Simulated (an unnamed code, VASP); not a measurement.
# TePtSe in two plane-wave programs

One calculation is typed for both programs; each brings its own data sets. How far apart do they land? The cell is taken from a series of runs on this material, whose earlier steps may have relaxed, scaled, displaced or heated it; both programs get it as it stands.

Main program and level: unnamed code; plane waves, with VASP 6.6.1 beside it; PBEsol.

### Step 1. Starting point

The cell holds 3 atoms: 1 Pt, 1 Se and 1 Te. Cell: a = 3.841 Å, b = 3.783 Å, c = 30.000 Å, α = 90.0°, β = 90.0°, γ = 120.5°. Vacuum lies along c.

### Step 2. VASP: zone-centre phonons, PBEsol, pair 1

Second derivatives magnify differences that forces hide, and they need a tight electronic threshold.

Lines of VASP's logs that name or quote its potential files are left out.

File INCAR:

```
SYSTEM = TePtSe
PREC = Accurate
ENCUT = 500
EDIFF = 1E-08
NELM = 120
ISMEAR = 0
SIGMA = 0.01
LREAL = .FALSE.
ALGO = Normal
GGA = PS
NBANDS = 17
LASPH = .TRUE.
LORBIT = 11
LWAVE = .FALSE.
LCHARG = .FALSE.
ISIF = 2
IBRION = 8
GGA_COMPAT = .FALSE.
EFERMI = MIDGAP
NELMDL = -8
KPAR = 2
```

File POSCAR:

```
TePtSe
1.0
    3.8405849639      0.0000000000      0.0000000000
   -1.9202924819      3.2595232613      0.0000000000
    0.0000000000      0.0000000000     30.0000000000
Pt Se Te
1 1 1
Direct
    0.0002201970      0.0004403940      0.3336757136
    0.3355598856      0.6711197711      0.3767539005
    0.6642199174      0.3284398349      0.2862370525
```

File KPOINTS:

```
Automatic mesh
0
Gamma
9 9 1
0 0 0
```

PAW data sets: Pt, Se and Te (PBE family, release 64).

Launch:

```
$ mpirun -np 2 vasp_std
```

Numbers of over 12 decimals in the logs are rounded to 6 here.

Output:

```text
[banner, memory and clock lines left out]
running    2 mpi-ranks, on    1 nodes
 distrk:  each k-point on    1 cores,    2 groups
 distr:  one band on    1 cores,    1 groups

 POSCAR found type information on POSCAR PtSeTe
 POSCAR found :  3 types and       3 ions
|                                                                             |
|               ----> ADVICE to this user running VASP <----                  |
|                                                                             |
|     You enforced a specific xc type in the INCAR file but a different       |
|     [... a line on the potential file left out ...]
|     I HOPE YOU KNOW WHAT YOU ARE DOING!                                     |
|                                                                             |

 LDA part: xc-table for (Slater+PW92), standard interpolation
 POSCAR, INCAR and KPOINTS ok, starting setup
 FFT: planning ... GRIDC
 FFT: planning ... GRID_SOFT
 FFT: planning ... GRID
 WAVECAR not read
 entering main loop
       N       E                     dE             d eps       ncg     rms          rms(c)
DAV:   1     0.165590389077E+03    0.16559E+03   -0.64729E+03   850   0.867E+02
DAV:   2     0.323929414279E+01   -0.16235E+03   -0.15224E+03  1387   0.152E+02
DAV:   3    -0.157369490996E+02   -0.18976E+02   -0.18854E+02  1052   0.655E+01
DAV:   4    -0.160774354402E+02   -0.34049E+00   -0.33998E+00  1199   0.105E+01
DAV:   5    -0.160843147335E+02   -0.68793E-02   -0.68785E-02  1320   0.139E+00
DAV:   6    -0.160843942850E+02   -0.79551E-04   -0.79551E-04  1231   0.121E-01
DAV:   7    -0.160843957776E+02   -0.14926E-05   -0.14926E-05  1311   0.163E-02
DAV:   8    -0.160843957966E+02   -0.19043E-07   -0.18891E-07  1245   0.165E-03    0.129E+01
DAV:   9    -0.154671478779E+02    0.61725E+00   -0.40327E+00  1110   0.180E+01    0.776E+00
DAV:  10    -0.153553467463E+02    0.11180E+00   -0.12790E+00  1041   0.103E+01    0.300E+00
DAV:  11    -0.152892343323E+02    0.66112E-01   -0.13605E-01  1122   0.357E+00    0.705E-01
DAV:  12    -0.152858737897E+02    0.33605E-02   -0.35119E-02  1182   0.144E+00    0.242E-01
DAV:  13    -0.152858927760E+02   -0.18986E-04   -0.17627E-03  1159   0.304E-01    0.201E-01
DAV:  14    -0.152860345747E+02   -0.14180E-03   -0.41433E-04  1131   0.132E-01    0.935E-02
[...]
DAV:  25    -0.152860628853E+02   -0.13475E-05   -0.12403E-08   985   0.331E-04    0.178E-04
DAV:  26    -0.152860642072E+02   -0.13219E-05   -0.29304E-08   930   0.395E-04    0.810E-05
DAV:  27    -0.152860646555E+02   -0.44832E-06   -0.42086E-09   979   0.240E-04    0.881E-05
DAV:  28    -0.152860649661E+02   -0.31053E-06   -0.25204E-09   906   0.116E-04    0.353E-05
DAV:  29    -0.152860651306E+02   -0.16455E-06   -0.10079E-09   809   0.840E-05    0.235E-05
DAV:  30    -0.152860651912E+02   -0.60593E-07    0.15221E-11   875   0.605E-05    0.159E-05
DAV:  31    -0.152860652105E+02   -0.19250E-07    0.38620E-10   878   0.313E-05    0.679E-06
DAV:  32    -0.152860652169E+02   -0.64313E-08    0.46923E-10   846   0.178E-05
   1 F= -.15286065E+02 E0= -.15286065E+02  d E =0.000000E+00
 Linear response reoptimize wavefunctions to high precision
DAV:   1    -0.152860652191E+02   -0.21737E-08    0.48131E-10   893   0.834E-06
DAV:   2    -0.152860652192E+02   -0.81855E-10    0.47884E-10   914   0.191E-06
 Linear response DOF=           9
 Linear response progress:
  Degree of freedom:   1/  9
       N       E                     dE             d eps       ncg     rms          rms(c)
RMM:   1    -0.253986616360E+00   -0.25399E+00   -0.24656E-01  2583   0.332E+00
RMM:   2    -0.248526653503E+00    0.54600E-02   -0.72591E-03  2130   0.506E-01    0.202E-01
RMM:   3    -0.248351849443E+00    0.17480E-03   -0.43966E-04  2125   0.128E-01    0.121E-01
RMM:   4    -0.248835542594E+00   -0.48369E-03   -0.70867E-04  2223   0.145E-01    0.214E-02
RMM:   5    -0.248794938040E+00    0.40605E-04   -0.47295E-05  2263   0.424E-02    0.929E-03
[...]
RMM:  11    -0.284387395521E+00   -0.28677E-07   -0.38619E-10  1498   0.351E-04    0.769E-05
RMM:  12    -0.284387575986E+00   -0.18047E-06   -0.10170E-08  1589   0.209E-04    0.538E-05
RMM:  13    -0.284387793545E+00   -0.21756E-06   -0.50410E-08  1551   0.198E-04    0.307E-05
RMM:  14    -0.284387699326E+00    0.94220E-07   -0.52302E-08  1639   0.109E-04    0.169E-05
RMM:  15    -0.284387556796E+00    0.14253E-06   -0.27419E-08  1627   0.920E-05    0.109E-05
RMM:  16    -0.284387579838E+00   -0.23043E-07   -0.67335E-08  1619   0.390E-05    0.637E-06
RMM:  17    -0.284387633354E+00   -0.53515E-07   -0.38003E-08  1673   0.505E-05    0.361E-06
RMM:  18    -0.284387630816E+00    0.25375E-08   -0.35479E-08  1560   0.215E-05    0.227E-06
 first order change of Fermi-energy  -0.59487E+00
 force on displaced ion       1 direction 3 :  -0.000  -0.172 -15.423
 Linear response progress:
  Degree of freedom:   4/  9
       N       E                     dE             d eps       ncg     rms          rms(c)
RMM:   1    -0.768129834266E-01   -0.76813E-01    0.66165E-02  3329   0.148E+00
RMM:   2    -0.760579470245E-01    0.75504E-03   -0.25945E-03  2203   0.257E-01    0.106E-01
RMM:   3    -0.760375375708E-01    0.20409E-04   -0.11626E-04  2298   0.554E-02    0.599E-02
[...]
Linear response progress:
  Degree of freedom:   6/  9
       N       E                     dE             d eps       ncg     rms          rms(c)
RMM:   1    -0.113320695611E+00   -0.11332E+00    0.59065E-02  1933   0.140E+00
RMM:   2    -0.112440833820E+00    0.87986E-03   -0.22887E-03  1385   0.249E-01    0.171E-01
RMM:   3    -0.112260837497E+00    0.18000E-03   -0.15467E-04  1506   0.577E-02    0.107E-01
RMM:   4    -0.112182260532E+00    0.78577E-04   -0.11841E-04  1508   0.521E-02    0.215E-02
RMM:   5    -0.112174248414E+00    0.80121E-05   -0.21117E-05  1519   0.208E-02    0.907E-03
RMM:   6    -0.112191645646E+00   -0.17397E-04   -0.18838E-06  1497   0.604E-03    0.346E-03
RMM:   7    -0.112197797889E+00   -0.61522E-05   -0.19204E-07  1533   0.217E-03    0.103E-03
RMM:   8    -0.112197246777E+00    0.55111E-06   -0.99465E-08  1522   0.114E-03    0.594E-04
RMM:   9    -0.112199665936E+00   -0.24192E-05   -0.42542E-08  1520   0.658E-04    0.234E-04
RMM:  10    -0.112201456715E+00   -0.17908E-05   -0.42581E-08  1524   0.306E-04    0.153E-04
RMM:  11    -0.112204554752E+00   -0.30980E-05   -0.10856E-07  1537   0.455E-04    0.983E-05
RMM:  12    -0.112205563486E+00   -0.10087E-05    0.83111E-08  1620   0.299E-04    0.501E-05
RMM:  13    -0.112206205055E+00   -0.64157E-06   -0.35316E-07  1596   0.169E-04    0.275E-05
RMM:  14    -0.112206301268E+00   -0.96213E-07   -0.32035E-07  1647   0.153E-04    0.162E-05
RMM:  15    -0.112206293739E+00    0.75293E-08   -0.20009E-07  1646   0.825E-05    0.897E-06
RMM:  16    -0.112206321427E+00   -0.27689E-07   -0.12571E-07  1649   0.598E-05    0.383E-06
RMM:  17    -0.112206339488E+00   -0.18061E-07   -0.30089E-09  1590   0.406E-05    0.328E-06
RMM:  18    -0.112206348653E+00   -0.91649E-08   -0.29136E-09  1525   0.319E-05    0.117E-06
 first order change of Fermi-energy   0.36905E+00
 force on displaced ion       2 direction 3 :  -0.000  -0.061  -9.441
 Linear response progress:
  Degree of freedom:   7/  9
       N       E                     dE             d eps       ncg     rms          rms(c)
RMM:   1    -0.408571115217E-01   -0.40857E-01    0.32048E-02  3454   0.105E+00
RMM:   2    -0.404931785763E-01    0.36393E-03   -0.19598E-03  2304   0.218E-01    0.906E-02
RMM:   3    -0.404447888710E-01    0.48390E-04   -0.90458E-05  2255   0.546E-02    0.579E-02
RMM:   4    -0.404011923590E-01    0.43597E-04   -0.23563E-05  2358   0.298E-02    0.783E-03
RMM:   5    -0.403927554765E-01    0.84369E-05   -0.17700E-06  2459   0.641E-03    0.380E-03
RMM:   6    -0.403862031748E-01    0.65523E-05   -0.60861E-07  2479   0.265E-03    0.125E-03
RMM:   7    -0.403857180449E-01    0.48513E-06   -0.40974E-08  2525   0.704E-04    0.619E-04
RMM:   8    -0.403856095110E-01    0.10853E-06    0.96229E-08  2531   0.284E-04    0.245E-04
RMM:   9    -0.403855822842E-01    0.27227E-07    0.96694E-08  2532   0.110E-04    0.861E-05
RMM:  10    -0.403855870653E-01   -0.47810E-08    0.17326E-08  2491   0.604E-05    0.138E-05
 first order change of Fermi-energy  -0.66565E-03
 force on displaced ion       3 direction 1 :  -8.758  -0.000  -0.000
 Linear response progress:
  Degree of freedom:   8/  9
       N       E                     dE             d eps       ncg     rms          rms(c)
RMM:   1    -0.405812555264E-01   -0.40581E-01    0.29322E-02  2098   0.105E+00
RMM:   2    -0.401095959101E-01    0.47166E-03   -0.19478E-03  1415   0.219E-01    0.890E-02
RMM:   3    -0.400615032603E-01    0.48093E-04   -0.92923E-05  1376   0.542E-02    0.567E-02
RMM:   4    -0.400152873086E-01    0.46216E-04   -0.23431E-05  1439   0.291E-02    0.813E-03
RMM:   5    -0.400066189448E-01    0.86684E-05   -0.13032E-06  1518   0.676E-03    0.379E-03
RMM:   6    -0.400023329584E-01    0.42860E-05   -0.20415E-07  1510   0.256E-03    0.222E-03
RMM:   7    -0.399995409190E-01    0.27920E-05   -0.84207E-08  1502   0.131E-03    0.866E-04
RMM:   8    -0.399994547857E-01    0.86133E-07   -0.16761E-08  1536   0.581E-04    0.312E-04
RMM:   9    -0.399993052860E-01    0.14950E-06   -0.25399E-08  1558   0.157E-04    0.957E-05
RMM:  10    -0.399992860641E-01    0.19222E-07    0.21091E-08  1558   0.589E-05    0.451E-05
RMM:  11    -0.399992901122E-01   -0.40481E-08    0.25865E-08  1531   0.482E-05    0.675E-06
 first order change of Fermi-energy  -0.41331E+00
 force on displaced ion       3 direction 2 :  -0.000  -8.865  -0.082
 Linear response progress:
  Degree of freedom:   9/  9
       N       E                     dE             d eps       ncg     rms          rms(c)
RMM:   1    -0.792328775262E-01   -0.79233E-01    0.28586E-02  2015   0.105E+00
RMM:   2    -0.781650156267E-01    0.10679E-02   -0.15082E-03  1402   0.214E-01    0.152E-01
RMM:   3    -0.779702949507E-01    0.19472E-03   -0.13930E-04  1478   0.613E-02    0.101E-01
RMM:   4    -0.778741081032E-01    0.96187E-04   -0.13412E-04  1542   0.530E-02    0.285E-02
RMM:   5    -0.778546680182E-01    0.19440E-04   -0.29984E-05  1515   0.233E-02    0.127E-02
RMM:   6    -0.778694752757E-01   -0.14807E-04   -0.28799E-06  1524   0.924E-03    0.598E-03
RMM:   7    -0.778737100300E-01   -0.42348E-05   -0.51481E-07  1535   0.291E-03    0.170E-03
RMM:   8    -0.778749936348E-01   -0.12836E-05   -0.49083E-08  1535   0.169E-03    0.125E-03
RMM:   9    -0.778767151435E-01   -0.17215E-05   -0.61364E-08  1541   0.959E-04    0.741E-04
RMM:  10    -0.778782838065E-01   -0.15687E-05   -0.29564E-08  1508   0.311E-04    0.559E-04
RMM:  11    -0.778832864959E-01   -0.50027E-05   -0.17244E-07  1577   0.789E-04    0.212E-04
RMM:  12    -0.778847223403E-01   -0.14358E-05   -0.20398E-07  1605   0.325E-04    0.183E-04
RMM:  13    -0.778859467461E-01   -0.12244E-05   -0.25900E-07  1613   0.324E-04    0.708E-05
RMM:  14    -0.778859828152E-01   -0.36069E-07   -0.72332E-07  1639   0.115E-04    0.351E-05
RMM:  15    -0.778860758022E-01   -0.92987E-07   -0.45104E-07  1687   0.155E-04    0.213E-05
RMM:  16    -0.778860904244E-01   -0.14622E-07   -0.19654E-07  1664   0.690E-05    0.295E-05
RMM:  17    -0.778861424970E-01   -0.52073E-07    0.76506E-08  1688   0.630E-05    0.468E-06
RMM:  18    -0.778861612758E-01   -0.18779E-07   -0.21229E-08  1649   0.386E-05    0.499E-06
RMM:  19    -0.778861725391E-01   -0.11263E-07   -0.18675E-08  1559   0.283E-05    0.440E-06
RMM:  20    -0.778861806486E-01   -0.81095E-08   -0.29062E-08  1541   0.241E-05    0.200E-06
 first order change of Fermi-energy   0.22552E+00
 force on displaced ion       3 direction 3 :  -0.000  -0.082 -10.079
 Linear response finished
```

Parts of OUTCAR (step 2):

```text
ion  position               nearest neighbor table
   1  0.000  0.000  0.334-   2 2.54   2 2.55   2 2.55   3 2.61   3 2.62   3 2.62
   2  0.336  0.671  0.377-   1 2.54   1 2.55   1 2.55
   3  0.664  0.328  0.286-   1 2.61   1 2.62   1 2.62

  LATTYP: Found a base centered orthorhombic cell.
 ALAT       =     3.8405849639
 B/A-ratio  =     1.6974097914
 C/A-ratio  =     7.8113100692

 Subroutine GETGRP returns: Found  2 space group operations
 (whereof  2 operations were pure point group operations)

The static configuration has the point symmetry C_1h.

 Found     25 irreducible k-points:

   k-points           NKPTS =     25   k-points in BZ     NKDIM =     25   number of bands    NBANDS=     17

   dimension x,y,z NGX =    28 NGY =   28 NGZ =  224
   dimension x,y,z NGXF=    56 NGYF=   56 NGZF=  448

   ENCUT  =  500.0 eV  36.75 Ry    6.06 a.u.   7.00  6.90 54.70*2*pi/ulx,y,z

   NELECT =      22.0000    total number of electrons

 k-points in reciprocal lattice and weights: Automatic mesh
   0.00000000  0.00000000  0.00000000       0.012
   0.11111111  0.00000000  0.00000000       0.049
   0.22222222  0.00000000  0.00000000       0.049
   0.33333333  0.00000000  0.00000000       0.049
   0.44444444  0.00000000  0.00000000       0.049
   0.00000000  0.11111111  0.00000000       0.025
   0.11111111  0.11111111  0.00000000       0.049
   0.22222222  0.11111111  0.00000000       0.049
   0.33333333  0.11111111  0.00000000       0.049
[...]
0.00000000  0.44444444  0.00000000       0.025
   0.11111111  0.44444444  0.00000000       0.025

 average (electrostatic) potential at core
       1 -77.1867       2 -61.0710       3 -97.2937

  Total        0.3027922      1.0597176     -0.0105289      0.0000000     -0.0000373     -0.0000000
  in kB        1.2917621      4.5209324     -0.0449181      0.0000000     -0.0001592     -0.0000000
  external PRESSURE =       1.9225921 kB  Pullay stress =       0.0000000 kB

  energy-cutoff  :      500.00
  volume of cell :      375.55
      direct lattice vectors                 reciprocal lattice vectors
     3.840584964  0.000000000  0.000000000     0.260377002  0.153396666  0.000000000
    -1.920292482  3.259523261  0.000000000     0.000000000  0.306793331  0.000000000
     0.000000000  0.000000000 30.000000000     0.000000000  0.000000000  0.033333333

 POSITION                                       TOTAL-FORCE (eV/Angst)
 -----------------------------------------------------------------------------------
      0.00000      0.00144     10.01027        -0.000000     -0.000806     -0.007663
      0.00000      2.18753     11.30262         0.000000      0.000511      0.005666
      1.92029      1.07056      8.58711         0.000000      0.000295      0.001997
 -----------------------------------------------------------------------------------
    total drift:                                0.000000     -0.000207     -0.000472

 Eigenvectors and eigenvalues of the dynamical matrix
 ----------------------------------------------------

   1 f  =    6.353074 THz    39.917539 2PiTHz  211.915725 cm-1    26.274189 meV
             X         Y         Z           dx          dy          dz
      0.000000  0.001435 10.010271    -0.000000   -0.105293   -0.629120
      0.000000  2.187531 11.302617     0.000000    0.090517    0.736147
      1.920292  1.070557  8.587112     0.000000    0.058945    0.198849

   2 f  =    6.142445 THz    38.594120 2PiTHz  204.889908 cm-1    25.403100 meV
             X         Y         Z           dx          dy          dz
      0.000000  0.001435 10.010271    -0.000000   -0.690896    0.091216
      0.000000  2.187531 11.302617     0.000000    0.588861   -0.119526
      1.920292  1.070557  8.587112     0.000000    0.391085   -0.018741

   3 f  =    6.052942 THz    38.031755 2PiTHz  201.904405 cm-1    25.032945 meV
             X         Y         Z           dx          dy          dz
      0.000000  0.001435 10.010271    -0.702554    0.000000   -0.000000
      0.000000  2.187531 11.302617     0.580395   -0.000000    0.000000
      1.920292  1.070557  8.587112     0.411777   -0.000000    0.000000

   4 f  =    5.248577 THz    32.977782 2PiTHz  175.073682 cm-1    21.706360 meV
             X         Y         Z           dx          dy          dz
      0.000000  0.001435 10.010271     0.000000   -0.006504    0.331813
      0.000000  2.187531 11.302617     0.000000    0.023103    0.497072
      1.920292  1.070557  8.587112    -0.000000   -0.010149   -0.801337

   5 f  =    4.586853 THz    28.820045 2PiTHz  153.000933 cm-1    18.969689 meV
             X         Y         Z           dx          dy          dz
      0.000000  0.001435 10.010271     0.000000    0.160472   -0.006569
      0.000000  2.187531 11.302617     0.000000    0.669169   -0.011543
      1.920292  1.070557  8.587112    -0.000000   -0.725249    0.017296

   6 f  =    4.538932 THz    28.518952 2PiTHz  151.402480 cm-1    18.771507 meV
             X         Y         Z           dx          dy          dz
      0.000000  0.001435 10.010271    -0.144503    0.000000   -0.000000
      0.000000  2.187531 11.302617    -0.682934    0.000000   -0.000000
      1.920292  1.070557  8.587112     0.716044   -0.000000    0.000000

   7 f/i=    0.000221 THz     0.001388 2PiTHz    0.007367 cm-1     0.000913 meV
             X         Y         Z           dx          dy          dz
      0.000000  0.001435 10.010271    -0.000000   -0.152691   -0.680020
      0.000000  2.187531 11.302617    -0.000000   -0.097125   -0.432617
      1.920292  1.070557  8.587112    -0.000000   -0.123470   -0.549930

   8 f/i=    0.001171 THz     0.007357 2PiTHz    0.039059 cm-1     0.004843 meV
             X         Y         Z           dx          dy          dz
      0.000000  0.001435 10.010271    -0.000000   -0.680050    0.152698
      0.000000  2.187531 11.302617    -0.000000   -0.432777    0.097112
      1.920292  1.070557  8.587112    -0.000000   -0.549767    0.123472

   9 f/i=    0.001223 THz     0.007683 2PiTHz    0.040786 cm-1     0.005057 meV
             X         Y         Z           dx          dy          dz
      0.000000  0.001435 10.010271     0.696805   -0.000000    0.000000
      0.000000  2.187531 11.302617     0.443557   -0.000000    0.000000
      1.920292  1.070557  8.587112     0.563667   -0.000000    0.000000

 ELASTIC MODULI CONTR FROM IONIC RELAXATION (kBar)
 Direction    XX          YY          ZZ          XY          YZ          ZX
 --------------------------------------------------------------------------------
 XX        -162.9751    -82.7930   -151.6514     -0.0000     72.4485      0.0000
 YY         -82.7930   -174.3476   -153.2895     -0.0000    -81.9773     -0.0000
 ZZ        -151.6514   -153.2895   -186.1027     -0.0000     -0.7008     -0.0000
 XY          -0.0000     -0.0000     -0.0000    -43.3609     -0.0000     72.6589
 YZ          72.4485    -81.9773     -0.7008     -0.0000   -139.7839     -0.0000
 ZX           0.0000     -0.0000     -0.0000     72.6589     -0.0000   -122.5164
 --------------------------------------------------------------------------------
```

Energies printed during the response cycles are not total energies of the cell. The PAW data sets were made with PBE, which is usual practice but a small mismatch for other functionals.

(Continued in part 2 of 2.)

[Lines on the potential files, build, host, timing and source positions are cut from VASP's logs without a mark.]

[Logs are printed without paths, hosts, clocks, repeated set-up lines and the standing remarks that a program may print on its own settings, such as how far it seeks lower states.]

[Hosts, paths, dates, database ids (printed as entryN), source tags and the programs' standing remarks are cut or masked in the printed files.]

[VASP runs that did not converge can be left out without a line of their own.]
